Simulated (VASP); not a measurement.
Consider the following.

```xyz
2
Lattice="0.0000 3.0443 3.0443 3.0443 0.0000 3.0443 3.0443 3.0443 0.0000" Properties=species:S:1:pos:R:3 pbc="T T T"
Tb     0.0000     0.0000     0.0000
Te     3.0443     3.0443     3.0443
```

These are PBEsol GGA, VASP's PBE PAW potentials (set 64) (plane waves; VASP) values and carry that method's errors. Run with 480 eV cut-off, 10×10×10 Γ-centred mesh, first-order Methfessel-Paxton smearing of 0.10 eV, potentials Tb_3 Te.

The 4f electrons are frozen in the core of the lanthanide potential, so 4f levels, which can set the real gap, and their magnetism are missing.

Stress in GPa, positive for a compressed cell; the cube axes lie along x, y and z, and the ions stay on their sites.

```tsv
strain	σxx	σyy	σzz
none	-0.04	-0.04	-0.04
εyy = -1.0 %, εzz = -1.0 %	0.13	2.16	2.16
εxx = -2.0 %, εyy = -2.0 %, εzz = -2.0 %	4.89	4.89	4.89
```

Problem. Fit C11 and C12 to these rows, and predict the stress for εxx = +4.0 %, εyy = +4.0 %, εzz = +4.0 %.

Solution. Least squares on Δσ_i = −C11 ε_i − C12 (ε_j + ε_k) over all components shown gives C11 = 217 GPa and C12 = 14 GPa, and so σxx, σyy, σzz = -9.83, -9.83, -9.83 GPa. The run gave -6.46, -6.46, -6.46 GPa; the difference holds the non-linear terms and numerical noise.

Left out are shears, moved atoms, failed runs and, from the fit, strains over 2.5 %.

The structure comes from a computed database's TbTe entry (Fm-3m); how it stands against other phases isn't given here. The electron count is odd and the run is not spin-polarised, which forces a metal.
